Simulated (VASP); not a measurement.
Set up this calculation in VASP 6.6.1, as the native input.

| Quantity | Value |
| --- | --- |
| Task | single point |
| Functional | optB86b-vdW |
| Potentials or basis | VASP PAW PBE potentials, release 64 (W_sv, F) |
| Cutoff | 400 eV |
| k mesh | 1 × 1 × 1 |
| Occupations | gaussian, width 0.01 eV |
| Spin | no spin polarisation |
| Further INCAR settings | ALGO = Normal; EDIFF = 1e-06; NBANDS = 37; ISYM = 0 |

The structure of WF6 lies in POSCAR:

```
WF6                                     
1.0
   14.0953369171      0.0000000000      0.0000000000
    0.0000000000     14.5953369171      0.0000000000
    0.0000000000      0.0000000000     15.0953369171
  W               F             
     1     6
Selective dynamics
Direct
     0.5000000442000001    0.5034256826999979    0.4999998632000029   F   F   F
     0.5150560728488203    0.4013755555118381    0.4269575172545322   T   T   T
     0.4771187655093121    0.4265120637294305    0.5963458823635972   T   T   T
     0.5228798757921558    0.5803397946987505    0.4036545663843922   T   T   T
     0.4849451600595885    0.6054773335473166    0.5730408205105774   T   T   T
     0.3705328669153661    0.5051475482863921    0.4744817212931197   T   T   T
     0.6294674317065940    0.5017018223910849    0.5255191488215292   T   T   T
```

The input as run:

INCAR

```
SYSTEM = WF6
PREC     = Accurate       ! precision mode
ENCUT    = 400            ! plane-wave cutoff, eV
EDIFF    = 1E-6           ! SCF threshold, eV
ISMEAR   = 0              ! smearing method
SIGMA    = 0.01           ! smearing width, eV
LREAL    = .FALSE.        ! projectors in reciprocal space
LASPH    = .TRUE.         ! aspherical terms in the spheres
NELM     = 60             ! most SCF steps
ALGO     = Normal         ! electronic algorithm
ISIF     = 2              ! what is computed and relaxed
LWAVE    = .FALSE.        ! write WAVECAR
LCHARG   = .FALSE.        ! write CHGCAR
GGA      = MK             ! functional
LUSE_VDW = .TRUE.       
AGGAC    = 0.0          
PARAM1   = 0.1234       
PARAM2   = 1.0          
NBANDS   = 37             ! bands
ISYM     = 0
```

KPOINTS

```
Automatic mesh
0
G
  1 1 1
  0 0 0
```

Potentials or basis: VASP PAW PBE potentials, release 64 (W_sv, F).

The run is started by

```sh
$ cat potpaw_PBE.64/W_sv/POTCAR potpaw_PBE.64/F/POTCAR > POTCAR
$ mpirun -np 4 vasp_gam > vasp.out
```

It gave:

The largest force is 0.134 eV/Å and the gap between the frontier levels is 5.14 eV.

Caveat: the PAW data sets were made with another functional, which shifts forces and pressure a little; spin-orbit coupling is left out, which moves the levels of the heavy elements.

It took 8.3 min on 4 MPI ranks on AMD EPYC 7R13 Processor (Zen 3) (shared host), peak memory 1.5 GiB a rank.
